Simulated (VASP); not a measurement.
Here is the system:

```xyz
12
Lattice="3.5058 0.0000 0.0000 0.0000 3.5058 0.0000 0.0000 0.0000 25.4998" Properties=species:S:1:pos:R:3 pbc="T T T"
Si     0.0000     0.0000     8.3676
Si     0.0000     0.0000    11.8734
Si     0.0000     0.0000    15.3793
Ni     1.7529     1.7529     8.3676
Ni     0.0000     1.7529    10.1205
Ni     1.7529     0.0000    10.1205
Ni     1.7529     1.7529    11.8734
Ni     0.0000     1.7529    13.6263
Ni     1.7529     0.0000    13.6263
Ni     1.7529     1.7529    15.3793
Ni     0.0000     1.7529    17.1322
Ni     1.7529     0.0000    17.1322
```

Calculation: PBE GGA, VASP's PBE PAW potentials (set 64) (plane waves; VASP 6.6.1). Run with PREC = Normal, EDIFF = 1E-5, 400 eV cut-off, 8×8×1 Γ-centred mesh, first-order Methfessel-Paxton smearing of 0.10 eV, potentials Si Ni.

Problem. The ions are relaxed. What does this cell relax into?

Solution. 
```xyz
12
Lattice="3.5058 0.0000 0.0000 0.0000 3.5058 0.0000 0.0000 0.0000 25.4998" Properties=species:S:1:pos:R:3 pbc="T T T"
Si     0.0000     0.0000     8.5146
Si     0.0000     0.0000    11.9570
Si     0.0000     0.0000    15.4556
Ni     1.7529     1.7529     8.2818
Ni     0.0000     1.7529    10.0943
Ni     1.7529     0.0000    10.0943
Ni     1.7529     1.7529    11.8340
Ni     0.0000     1.7529    13.6273
Ni     1.7529     0.0000    13.6273
Ni     1.7529     1.7529    15.3736
Ni     0.0000     1.7529    17.0694
Ni     1.7529     0.0000    17.0694
```

Problem. How much energy does the relaxation gain?

Solution. The energy (σ→0) changes by -15.6 meV/atom, in 8 ionic steps.

The cell is a thin slab with vacuum, built from Ni3Si (L1_2): (100) face. The run is not spin-polarised, so no magnetic state was tried.
